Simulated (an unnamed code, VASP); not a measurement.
Two plane-wave programs on W2CO2

INCAR

```
SYSTEM = W2CO2
PREC     = Accurate       ! precision mode
ENCUT    = 520            ! plane-wave cutoff, eV
EDIFF    = 1E-6           ! SCF threshold, eV
ISMEAR   = 0              ! smearing method
SIGMA    = 0.1            ! smearing width, eV
LREAL    = .FALSE.        ! projectors in reciprocal space
LASPH    = .TRUE.         ! aspherical terms in the spheres
NELM     = 100            ! most SCF steps
ALGO     = Fast           ! electronic algorithm
ISIF     = 2              ! what is computed and relaxed
LWAVE    = .FALSE.        ! write WAVECAR
LCHARG   = .TRUE.         ! write CHGCAR
LDIPOL   = .TRUE.       
IDIPOL   = 3            
DIPOL    = 0.5 0.5 0.500
GGA      = PE             ! functional
IVDW     = 12             ! dispersion correction
LELF     = .TRUE.         ! ELF
LVHAR    = .TRUE.       
LVACPOTAV= .TRUE.       
NBANDS   = 30             ! bands
```

Contents of KPOINTS:

```
Automatic mesh
0
G
  15 15 1
  0 0 0
```

File POSCAR:

```
W2CO2
1.0
    3.0944142998      0.0000000000      0.0000000000
   -1.5472071499      2.6798413934      0.0000000000
    0.0000000000      0.0000000000     34.0000000000
W C O
2 1 2
Direct
    0.3333333333      0.6666666667      0.5325549731
    0.6666666667      0.3333333333      0.4674450269
    0.0000000000      0.0000000000      0.5000000000
    0.6666666667      0.3333333333      0.5660973764
    0.3333333333      0.6666666667      0.4339026236
```

Input for the unnamed code:

```yaml
crystal:
  lattice:
    - [3.0944142998, 0.0, 0.0]
    - [-1.5472071499, 2.6798413934, 0.0]
    - [0.0, 0.0, 34.0]
  atoms:
    - { symbol: W, position: [0.3333333333, 0.6666666667, 0.5325549731] }
    - { symbol: W, position: [0.6666666667, 0.3333333333, 0.4674450269] }
    - { symbol: C, position: [0.0, 0.0, 0.5] }
    - { symbol: O, position: [0.6666666667, 0.3333333333, 0.5660973764] }
    - { symbol: O, position: [0.3333333333, 0.6666666667, 0.4339026236] }
  periodic: [true, true, false]
basis:
  ecutwfc: 420
kpoints:
  mp_grid: { grid: [15, 15, 1] }
  band_path:
    path:
      - [0, 0, 0]
      - [0.5, 0, 0]
      - [0.333333333333, 0.333333333333, 0]
      - [0, 0, 0]
    npoints: 16
hamiltonian:
  xc: pbe
  dispersion: d3bj
scf:
  occupations: { method: gaussian, width: 0.1 }
output:
  forces: true
  stress: true
  eigenvalues: true
  populations: true
  dos: { projected: true, de: 0.02, nscf_kmesh: { grid: [30, 30, 1] } }
  bader: true
```

Alike in both runs: task single point; functional PBE; dispersion D3(BJ); k mesh 15 × 15 × 1; occupations gaussian, width 0.1 eV; no spin polarisation.

```csv
,VASP,unnamed code
version,VASP 6.6.1,unnamed code
potentials or method,"VASP PAW PBE potentials, release 64 (W_sv, C, O)","scalar-relativistic, plane waves, PAW"
plane-wave cutoff (eV),520,420
valence electrons in the cell,44,44
```

The unnamed code gave:

```
gap on the k mesh at the Fermi level (eV)  : none
rms of the force components (eV/Å)         : 0.001
dispersion energy (meV/atom)               : -234.0
work function, face that differs most (eV) : 5.88
```

**Question.** What did VASP give for the same quantities?

**Answer.** gap on the k mesh at the Fermi level (eV): none; rms of the force components (eV/Å): 0.039; dispersion energy (meV/atom): -234.0; work function, face that differs most (eV): 5.91.

Atom by atom the forces differ by 0.039 eV/Å (rms over components). A gap of «none» marks a metal or a gap that the smearing closes.

The runs have no spin-orbit coupling, so splittings on W are missing.
